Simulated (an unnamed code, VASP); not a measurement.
# Cross-check of In2O between VASP and the unnamed code

Wanted: the spread between two codes on one cell, functional and k mesh. The cell is generated by rule, not measured, and may not be a known phase. The cell is taken from a series of runs on this material, whose earlier steps may have relaxed, scaled, displaced or heated it; both programs get it as it stands.

Main program and level: unnamed code; plane waves, with VASP 6.6.1 beside it; PBEsol.

The structure was built from a prototype and need not be the compound's stable phase.

### Step 1. The structure

Symmetry: P222, No. 16, orthorhombic system. Conventional cell: a = 5.024 Å, b = 7.105 Å, c = 7.105 Å, α = 90.00°, β = 90.00°, γ = 90.00°. Nearest to O lie 4 In at 2.11 to 2.24 Å. Nearest to In lie 2 O at 2.24 Å. Nearest to In lie 2 O at 2.11 Å. Nearest to In lie 2 O at 2.19 Å. In has 2 O at 2.17 Å nearest. Farther neighbours and most contacts between anions are not listed.

### Step 2. The unnamed code: single point, PBEsol, pair 1

The unnamed code runs on its default PAW (the set named soft_2) files.

With cell and atoms fixed, the geometry can't cause a difference; cores, projectors, grids and the points listed under the comparison can.

The input, input.yaml:

```yaml
crystal:
  lattice:
    - [-5.0239327562, 0.0, 0.0]
    - [0.0, -5.0239327562, -5.0239327562]
    - [0.0, -5.0239327562, 5.0239327562]
  atoms:
    - { symbol: O, position: [0.0, 0.9889047106, -0.001917795] }
    - { symbol: O, position: [0.0, 0.5110952894, 0.501917795] }
    - { symbol: O, position: [0.5, -0.0110952894, 0.501917795] }
    - { symbol: O, position: [0.5, 0.5110952894, -0.001917795] }
    - { symbol: In, position: [0.75, 0.25, 0.4995443855] }
    - { symbol: In, position: [0.75, 0.75, 0.0004556145] }
    - { symbol: In, position: [0.25, 0.0026359306, 0.25] }
    - { symbol: In, position: [0.25, 0.4973640694, 0.75] }
    - { symbol: In, position: [0.25, 0.0026359306, 0.75] }
    - { symbol: In, position: [0.25, 0.4973640694, 0.25] }
    - { symbol: In, position: [0.75, 0.75, 0.4995443855] }
    - { symbol: In, position: [0.75, 0.25, 0.0004556145] }
kpoints:
  mp_grid: { grid: [8, 6, 6] }
hamiltonian:
  xc: pbesol
scf:
  occupations: { method: methfessel_paxton, width: 0.2 }
output:
  forces: true
  stress: true
  eigenvalues: true
```

Launch:

```
> dft run input.yaml --threads 8 --pin off --max-ram 14336MiB --backend cpu --events-out ev --progress --plain --runs-dir out
```

Numbers of over 12 decimals in the logs are rounded to 6 here.

Log:

```text
Engine: dft, x86_64-unknown-linux-gnu
Pseudopotentials: kind: paw
Pseudopotential: O, paw, valence charge 6, recommended cutoff 420 eV (normal), O.paw
Pseudopotential: In, paw, valence charge 13, recommended cutoff 420 eV (normal), In.paw
Functional definition: PBEsol
  exchange = pbesol_x
  correlation = pbesol_c
Crystal: 12 atoms, lattice volume = 253.607 Å³
Basis set: ecut = 420 eV, 4981 PW (Γ), exchange–correlation on 72×96×96 points (8 copies of the dense FFT grid, shifted against one another)
Bands: 77, of which v1, the nominal top of the filled ones, is band 64 counted from 1 (63 counted from 0)
Symmetry: 4 space group operations
Space group: P222 (ITA 16), of the structure as read, at distance tolerance 6.3e-5 Å
k-points: 80 of 288 (time reversal used)
Non-local potential: O, projectors of the file, l = 0: 2, l = 1: 2, l = 2: 1
Non-local potential: In, projectors of the file, l = 0: 2, l = 1: 2, l = 2: 2, l = 3: 2
PAW form: soft (Blöchl's): semilocal exchange-correlation on the pseudo side does not see the compensation charge
PAW frozen core: O, regenerated for the run's functional, and the local potential with it (the file was generated under x = pbe(κ = 0.804, μ = 0.219515), c = pbe(β = 0.066725))
PAW frozen core: In, regenerated for the run's functional, and the local potential with it (the file was generated under x = pbe(κ = 0.804, μ = 0.219515), c = pbe(β = 0.066725))
PAW one-centre angular grid: O, 110 points (default); XC on 64 Gauss nodes
PAW one-centre angular grid: In, 590 points (default); XC on 64 Gauss nodes
Initial density: superposition of atomic densities (neutral atoms: chi_scale 0, normalization atom), corrected by the library's trained network
Initial wavefunctions: pseudopotential atomic-orbital guess
Functional: x = pbesol(κ = 0.804, μ = 0.123457), c = pbesol(β = 0.046)
SCF iter   1: F=—  HF=-46440.240811 eV  |F-HF|=—  |Δ(HF+E_count)|=         —  Δρ=1.11e-2  dr2=2.52e-1  ethr=1.77e-3  ⟨swp⟩=7.0  Hψ=22724  notcnv=0
preconditioner: auto → Kerker (q_TF=auto, 2.434 Å⁻¹)  [metal: Δε(μ)=0.008 eV  Ē_g=14.071 eV  σ=0.200 eV  W_gap=0.03  n_scr=62 (ndim 8)  ℏωp=26.4 eV  f_vac=0.000  D(μ)=5.60/eV (n_scr^D=38)]
SCF iter   2: F=—  HF=-46440.189400 eV  |F-HF|=—  |Δ(HF+E_count)|=   5.14e-2  S|Δr|=    0.00e0  Δρ=4.54e-3  dr2=4.83e-2  ethr=1.97e-4  ⟨swp⟩=2.0  Hψ=11909  notcnv=0  defer=1
SCF iter   3: F=—  HF=-46440.181710 eV  |F-HF|=—  |Δ(HF+E_count)|=   7.69e-3  S|Δr|=    0.00e0  Δρ=1.19e-3  dr2=4.14e-3  ethr=3.77e-5  ⟨swp⟩=3.0  Hψ=11387  notcnv=0  defer=1
SCF iter   4: F=—  HF=-46440.181316 eV  |F-HF|=—  |Δ(HF+E_count)|=   3.94e-4  S|Δr|=    0.00e0  Δρ=1.81e-4  dr2=1.10e-4  ethr=3.23e-6  ⟨swp⟩=1.5  Hψ=6452  notcnv=0  defer=1
SCF iter   5: F=—  HF=-46440.181319 eV  |F-HF|=—  |Δ(HF+E_count)|=   3.41e-6  S|Δr|=    0.00e0  Δρ=4.08e-5  dr2=4.42e-6  ethr=8.57e-8  ⟨swp⟩=3.0  Hψ=11398  notcnv=0  defer=1
SCF iter   6: F=—  HF=-46440.181456 eV  |F-HF|=—  |Δ(HF+E_count)|=   1.37e-4  S|Δr|=    0.00e0  Δρ=1.26e-5  dr2=6.87e-7  ethr=3.45e-9  ⟨swp⟩=2.0  Hψ=10215  notcnv=0  defer=1
SCF iter   7: F=-46440.181456 eV  HF=-46440.181456 eV  |F-HF|=2.39e-8  |Δ(HF+E_count)|=   5.87e-8  S|Δr|=    0.00e0  Δρ=4.29e-6  dr2=6.65e-8  ethr=7.81e-11  ⟨swp⟩=9.2  Hψ=30891  notcnv=0
SCF 1 converged in 7 iterations: F = -46440.181456 eV  dr2 = 6.65e-8
  greatest PAW one-centre occupation: 0.987 electrons in one spin orbital (limit 2), on the In atom at site 4 (counted from 0), in its partial waves of l = 2
SCF converged after 7 iterations
Stability not checked: this state was not tested for a lower state beside it, because cold or Methfessel-Paxton smearing, or corrected tetrahedra, fill the levels in a way that the test cannot read (fill_not_monotonic; see scf.lower_state_search)
Free energy (F): -46440.181456 eV
Harris-Foulkes:  -46440.181456 eV  (|F-HF|=2.39e-8)
Internal energy: -46440.189170 eV  (E = F + TS)
E sigma→0 (E₀):  -46440.183385 eV
Entropy (-TS):   0.007714 eV (0.643 meV/atom)
Fermi energy:    8.888057 eV
Step filling:    the computed levels leave a gap of 0.0048 eV = 0.0 smearing widths at the electron count; against every level under it full and every level over it empty, smearing changes F+E_penalty+E_count by +0.174 meV and its σ→0 estimate by -1.755 meV
--- Per-component energies (eV) ---
  E_band       = -327.735748
  E_kinetic    = 2637.037132
  E_local      = -10821.516117  (includes V_loc(G=0)·N_el)
  E_nonlocal   = 3148.806332
  E_hartree    = 4220.376120
  E_xc         = -1990.922752
  E_vxc        = -1162.259061  (∫ρ·V_xc dr)
  E_paw        = -33285.899009  (= ΣΔE_a)
  E_vpaw       = -2570.579097  (= ΣTr[D̂ρ^β])
  E_aug_tail   = 0.009678  (compensation charges beyond the density's cutoff)
  E_ewald      = -10350.108927
  E_core_change = 2.028372  (= ΣΔE_core)
  E_smearing   = 0.007714  (= −TS)
  E_closure    = 0.000000  (closes the sum)
  Σ components = -46440.181456   (vs F -46440.181456, Δ=0.00e0)
--- Forces (eV/Å), atoms counted from 1 ---
  atom   1  O     -0.06891239     0.05471731     0.03770493
  atom   2  O     -0.06891239    -0.05471731    -0.03770493
  atom   3  O      0.06891239     0.03770493     0.05471731
  atom   4  O      0.06891239    -0.03770493    -0.05471731
  atom   5  In     0.00000000     0.01630265    -0.01630265
  atom   6  In     0.00000000    -0.03448597     0.03448597
  atom   7  In     0.00000000    -0.12109239    -0.12109239
  atom   8  In     0.00000000     0.13848418     0.13848418
  atom   9  In    -0.00000000    -0.13848418    -0.13848418
  atom  10  In     0.00000000     0.12109239     0.12109239
  atom  11  In    -0.00000000     0.03448597    -0.03448597
  atom  12  In     0.00000000    -0.01630265     0.01630265
  max |Σ_I F_I| component: 2.43e-17 eV/Å
--- Stress (GPa, compression-positive) ---
        0.076315      -0.000000       0.000000
       -0.000000       0.270831       0.098094
        0.000000       0.098094       0.270831
  P = ⅓ Tr σ = 0.2060 GPa (2.060 kbar)
--- Band table (eV; the first three rows and the last of 80) ---
  k-point 0: bands = [... 60 lower, 7.0453, 8.4351, 8.4890, 9.7131, 9.8383, 10.1668, 10.1948, 10.3493, ... 9 higher]
  k-point 1: bands = [... 60 lower, 7.2103, 8.4056, 8.4948, 9.7285, 9.8707, 9.9099, 10.2390, 10.2889, ... 9 higher]
  k-point 2: bands = [... 60 lower, 7.6544, 8.2963, 8.6611, 9.3409, 9.6391, 9.9795, 10.0737, 10.1576, ... 9 higher]
  k-point 79: bands = [... 60 lower, 8.3447, 8.3895, 8.5068, 8.5074, 9.8492, 9.8624, 9.8628, 9.8848, ... 9 higher]
```

It took 11 s on 8 threads of Intel Xeon Platinum 8488C (Sapphire Rapids), shared host; peak memory 1.9 GiB.

The run ends at a pressure of 0.21 GPa, with forces up to 0.20 eV/Å.

### Step 3. VASP: single point, PBEsol, pair 1

The same cell, functional, mesh and smearing now go to VASP, with its own data sets.

Lines of VASP's logs that name or quote its potential files are left out.

The input, INCAR:

```
SYSTEM = In2O
PREC = Accurate
ENCUT = 600
EDIFF = 1E-06
NELM = 120
ISMEAR = 1
SIGMA = 0.2
LREAL = .FALSE.
ALGO = Normal
GGA = PS
NBANDS = 79
LORBIT = 11
LWAVE = .FALSE.
LCHARG = .FALSE.
ISIF = 2
LASPH = .TRUE.
GGA_COMPAT = .FALSE.
KPAR = 2
```

The input, POSCAR:

```
In2O
1.0
   -5.0239327562      0.0000000000      0.0000000000
    0.0000000000     -5.0239327562     -5.0239327562
    0.0000000000     -5.0239327562      5.0239327562
O In
4 8
Direct
    0.0000000000      0.9889047106      0.9980822050
    0.0000000000      0.5110952894      0.5019177950
    0.5000000000      0.9889047106      0.5019177950
    0.5000000000      0.5110952894      0.9980822050
    0.7500000000      0.2500000000      0.4995443855
    0.7500000000      0.7500000000      0.0004556145
    0.2500000000      0.0026359306      0.2500000000
    0.2500000000      0.4973640694      0.7500000000
    0.2500000000      0.0026359306      0.7500000000
    0.2500000000      0.4973640694      0.2500000000
    0.7500000000      0.7500000000      0.4995443855
    0.7500000000      0.2500000000      0.0004556145
```

The input, KPOINTS:

```
Automatic mesh
0
Gamma
8 6 6
0 0 0
```

The projector-augmented-wave data sets are O and In_d (PBE family, release 64).

Launch:

```
> mpirun -np 2 vasp_std
```

Log:

```text
[banner, memory and clock lines left out]
running    2 mpi-ranks, on    1 nodes
 distrk:  each k-point on    1 cores,    2 groups
 distr:  one band on    1 cores,    1 groups

 POSCAR found type information on POSCAR O In
 POSCAR found :  2 types and      12 ions
|                                                                             |
|               ----> ADVICE to this user running VASP <----                  |
|                                                                             |
|     You enforced a specific xc type in the INCAR file but a different       |
|     [... a line on the potential file left out ...]
|     I HOPE YOU KNOW WHAT YOU ARE DOING!                                     |
|                                                                             |

 LDA part: xc-table for (Slater+PW92), standard interpolation
 POSCAR, INCAR and KPOINTS ok, starting setup
 FFT: planning ... GRIDC
 FFT: planning ... GRID_SOFT
 FFT: planning ... GRID
 WAVECAR not read
 entering main loop
       N       E                     dE             d eps       ncg     rms          rms(c)
DAV:   1     0.174751067638E+04    0.17475E+04   -0.62455E+04 12727   0.242E+03
DAV:   2     0.324382842360E+03   -0.14231E+04   -0.13737E+04 12640   0.658E+02
DAV:   3    -0.864075111944E+01   -0.33302E+03   -0.31333E+03 13495   0.274E+02
DAV:   4    -0.565147035012E+02   -0.47874E+02   -0.46034E+02 16104   0.947E+01
DAV:   5    -0.580117358020E+02   -0.14970E+01   -0.14868E+01 15224   0.187E+01    0.203E+01
DAV:   6    -0.489307659594E+02    0.90810E+01   -0.44719E+01 17987   0.412E+01    0.254E+01
DAV:   7    -0.486096830941E+02    0.32108E+00   -0.83483E+00 15418   0.127E+01    0.551E+00
DAV:   8    -0.485264025446E+02    0.83281E-01   -0.17789E+00 16564   0.489E+00    0.262E+00
DAV:   9    -0.484838039516E+02    0.42599E-01   -0.17679E-01 17124   0.340E+00    0.169E+00
DAV:  10    -0.484670571509E+02    0.16747E-01   -0.74429E-02 16386   0.172E+00    0.841E-01
DAV:  11    -0.484684166400E+02   -0.13595E-02   -0.20837E-02 17680   0.574E-01    0.467E-01
DAV:  12    -0.484682887249E+02    0.12792E-03   -0.14004E-03 18480   0.219E-01    0.179E-01
DAV:  13    -0.484683226598E+02   -0.33935E-04   -0.23846E-04 16842   0.717E-02    0.670E-02
DAV:  14    -0.484682927078E+02    0.29952E-04   -0.68842E-05 14392   0.460E-02    0.525E-02
DAV:  15    -0.484682909413E+02    0.17666E-05   -0.17630E-05 11340   0.185E-02    0.491E-03
DAV:  16    -0.484682910937E+02   -0.15237E-06   -0.80382E-07  7924   0.722E-03
   1 F= -.48468291E+02 E0= -.48470912E+02  d E =0.786403E-02
```

From OUTCAR (step 3):

```text
ion  position               nearest neighbor table
   1  0.000  0.989  0.998-   6 2.11   9 2.17   7 2.19  12 2.24
   2  0.000  0.511  0.502-  11 2.11   8 2.17  10 2.19   5 2.24
   3  0.500  0.989  0.502-  11 2.11   9 2.17   7 2.19   5 2.24
   4  0.500  0.511  0.998-   6 2.11   8 2.17  10 2.19  12 2.24
   5  0.750  0.250  0.500-   2 2.24   3 2.24   7 3.54   7 3.54  10 3.54  10 3.54   9 3.54   8 3.54
                             9 3.54   8 3.54  12 3.55  11 3.55  11 3.55  12 3.56
   6  0.750  0.750  0.000-   1 2.11   4 2.11  11 3.55  12 3.55  12 3.55  11 3.56   7 3.56  10 3.56
                             7 3.56  10 3.56   9 3.56   8 3.56   9 3.56   8 3.56
   7  0.250  0.003  0.250-   1 2.19   3 2.19  10 3.52   5 3.54   5 3.54  12 3.54  12 3.54   9 3.55
                             9 3.55   6 3.56   6 3.56  11 3.56  11 3.56  10 3.59
   8  0.250  0.497  0.750-   2 2.17   4 2.17   9 3.52   5 3.54  12 3.54   5 3.54  12 3.54  10 3.55
                            10 3.55   6 3.56   6 3.56  11 3.56  11 3.56   9 3.59
   9  0.250  0.003  0.750-   1 2.17   3 2.17   8 3.52   5 3.54  12 3.54   5 3.54  12 3.54   7 3.55
                             7 3.55   6 3.56   6 3.56  11 3.56  11 3.56   8 3.59
  10  0.250  0.497  0.250-   2 2.19   4 2.19   7 3.52  12 3.54  12 3.54   5 3.54   5 3.54   8 3.55
                             8 3.55   6 3.56   6 3.56  11 3.56  11 3.56   7 3.59
  11  0.750  0.750  0.500-   2 2.11   3 2.11   6 3.55   5 3.55   5 3.55   6 3.56  10 3.56   7 3.56
                             7 3.56  10 3.56   8 3.56   8 3.56   9 3.56   9 3.56
  12  0.750  0.250  0.000-   1 2.24   4 2.24  10 3.54  10 3.54   7 3.54   7 3.54   9 3.54   8 3.54
                             9 3.54   8 3.54   5 3.55   6 3.55   6 3.55   5 3.56

  LATTYP: Found a simple tetragonal cell.
 ALAT       =     7.1049138403
 C/A-ratio  =     0.7071067812

 Subroutine GETGRP returns: Found  4 space group operations
 (whereof  1 operations were pure point group operations)

The static configuration has the point symmetry C_1 .
 The point group associated with its full space group is D_2 .

 Found     80 irreducible k-points:

   k-points           NKPTS =     80   k-points in BZ     NKDIM =     80   number of bands    NBANDS=     79

   dimension x,y,z NGX =    40 NGY =   60 NGZ =   60
   dimension x,y,z NGXF=    80 NGYF=  120 NGZF=  120

   ENCUT  =  600.0 eV  44.10 Ry    6.64 a.u.  10.03 14.19 14.19*2*pi/ulx,y,z

   NELECT =     128.0000    total number of electrons

 k-points in reciprocal lattice and weights: Automatic mesh
   0.00000000  0.00000000  0.00000000       0.003
   0.12500000  0.00000000  0.00000000       0.007
   0.25000000  0.00000000  0.00000000       0.007
   0.37500000  0.00000000  0.00000000       0.007
   0.50000000  0.00000000  0.00000000       0.003
   0.00000000  0.16666667  0.00000000       0.007
   0.00000000  0.00000000  0.16666667       0.007
   0.12500000  0.16666667  0.00000000       0.014
   0.12500000  0.00000000  0.16666667       0.014
[...]
0.37500000  0.50000000  0.50000000       0.007
   0.50000000  0.50000000  0.50000000       0.003

 average (electrostatic) potential at core
       1 -69.4916       2 -69.4916       3 -69.4916       4 -69.4916       5 -94.6302
       6 -94.8178       7 -94.7067       8 -94.7387       9 -94.7387      10 -94.7067
      11 -94.8178      12 -94.6302

 E-fermi :   6.2618

 k-point     1 :       0.0000    0.0000    0.0000
  band No.  band energies     occupation
    ...
     59       3.3460      2.00000
     60       4.3767      2.00000
     61       4.4160      2.00000
     62       5.8132      2.00676
     63       5.8667      2.01730
     64       7.0857     -0.00000
     65       7.2090     -0.00000
     66       7.5437     -0.00000
     67       7.5715     -0.00000
     68       7.7244     -0.00000
    ...

 k-point     2 :       0.1250    0.0000    0.0000
  band No.  band energies     occupation
    ...
     59       3.9767      2.00000
     60       4.4902      2.00000
     61       4.6359      2.00000
     62       5.8051      2.00577
     63       5.8565      2.01467
     64       6.7146     -0.00622
     65       6.7691     -0.00196
     66       7.4551     -0.00000
     67       7.4567     -0.00000
     68       7.4881     -0.00000
    ...

 k-point     3 :       0.2500    0.0000    0.0000
  band No.  band energies     occupation
    ...
     61       4.8661      2.00000
     62       5.7602      2.00224
     63       5.8065      2.00593
     64       6.1977      1.51238
     65       6.2252      1.30394
     66       7.2510     -0.00000
     67       7.2932     -0.00000
     68       7.3227     -0.00000
     69       7.7018     -0.00000
     70       8.1383     -0.00000
    ...

  Total        0.3152408      0.6217874      0.6217874      0.0000000      0.1598749      0.0000000
  in kB        1.9915517      3.9281772      3.9281772      0.0000000      1.0100186      0.0000000
  external PRESSURE =       3.2826354 kB  Pullay stress =       0.0000000 kB

  energy-cutoff  :      600.00
  volume of cell :      253.61
      direct lattice vectors                 reciprocal lattice vectors
    -5.023932756  0.000000000  0.000000000    -0.199047250  0.000000000  0.000000000
     0.000000000 -5.023932756 -5.023932756     0.000000000 -0.099523625 -0.099523625
     0.000000000 -5.023932756  5.023932756     0.000000000 -0.099523625  0.099523625

 POSITION                                       TOTAL-FORCE (eV/Angst)
 -----------------------------------------------------------------------------------
      0.00000     -9.98249      0.04611        -0.070216      0.048199      0.033166
      0.00000     -5.08931     -0.04611        -0.070216     -0.048199     -0.033166
     -2.51197     -7.48979     -2.44659         0.070216      0.033166      0.048199
     -2.51197     -7.58201      2.44659         0.070216     -0.033166     -0.048199
     -3.76795     -3.76566      1.25369        -0.000000      0.016593     -0.016593
     -3.76795     -3.77024     -3.76566         0.000000     -0.034911      0.034911
     -1.25598     -1.26923      1.24274        -0.000000     -0.123220     -0.123220
     -1.25598     -6.26667      1.26923        -0.000000      0.140757      0.140757
     -1.25598     -3.78119      3.75471        -0.000000     -0.140757     -0.140757
     -1.25598     -3.75471     -1.24274        -0.000000      0.123220      0.123220
     -3.76795     -6.27763     -1.25827         0.000000      0.034911     -0.034911
     -3.76795     -1.25827     -1.25369        -0.000000     -0.016593      0.016593
 -----------------------------------------------------------------------------------
    total drift:                                0.000000     -0.000000     -0.000000

  FREE ENERGIE OF THE ION-ELECTRON SYSTEM (eV)
  ---------------------------------------------------
  free  energy   TOTEN  =       -48.4682910937 eV

  energy  without entropy=      -48.4761551230  energy(sigma->0) =      -48.47091244

 total charge
# of ion       s       p       d       tot
------------------------------------------
    1        1.594   3.381   0.000   4.975
    2        1.594   3.381   0.000   4.975
    3        1.594   3.381   0.000   4.975
    4        1.594   3.381   0.000   4.975
    5        0.879   0.471   9.910  11.260
    6        0.826   0.543   9.937  11.306
    7        0.857   0.496   9.920  11.273
    8        0.848   0.508   9.924  11.281
    9        0.848   0.508   9.924  11.281
   10        0.857   0.496   9.920  11.273
   11        0.826   0.543   9.937  11.306
   12        0.879   0.471   9.910  11.260
--------------------------------------------------
tot         13.195  17.560  79.382 110.138

[... 3 further parts left out ...]
```

The run ends at a pressure of 0.33 GPa, with forces up to 0.20 eV/Å.

### Step 4. Comparison

Known differences besides the potentials themselves: the cutoff is 420 eV in the unnamed code and 600 eV in VASP; the unnamed code makes its cores anew for this functional, VASP keeps those of its PBE data sets. Total energies have different zeros and are not compared.

Both answers:

```tsv
quantity	unnamed code	VASP	difference
pressure (GPa)	0.21	0.33	-0.12
```

Forces on 7 of the 12 atoms, those with the largest forces and the largest differences (eV/Å; atoms numbered as in POSCAR):

```tsv
atom	unnamed code x, y, z	VASP x, y, z
O2	-0.069, -0.055, -0.038	-0.070, -0.048, -0.033
O3	0.069, 0.038, 0.055	0.070, 0.033, 0.048
O4	0.069, -0.038, -0.055	0.070, -0.033, -0.048
In7	0.000, -0.121, -0.121	0.000, -0.123, -0.123
In8	0.000, 0.138, 0.138	0.000, 0.141, 0.141
In9	0.000, -0.138, -0.138	0.000, -0.141, -0.141
In10	0.000, 0.121, 0.121	0.000, 0.123, 0.123
```

The forces differ by 2.9 meV/Å r.m.s., which is 4.1 % of the r.m.s. force of 0.071 eV/Å (both taken over all components).

(Continued in part 2 of 2.)

[Lines on the potential files, build, host, timing and source positions are cut from VASP's logs without a mark.]

[Logs are printed without paths, hosts, clocks, repeated set-up lines and the standing remarks that a program may print on its own settings, such as how far it seeks lower states.]

[Hosts, paths, dates, database ids (printed as entryN), source tags and the programs' standing remarks are cut or masked in the printed files.]

[VASP runs that did not converge can be left out without a line of their own.]
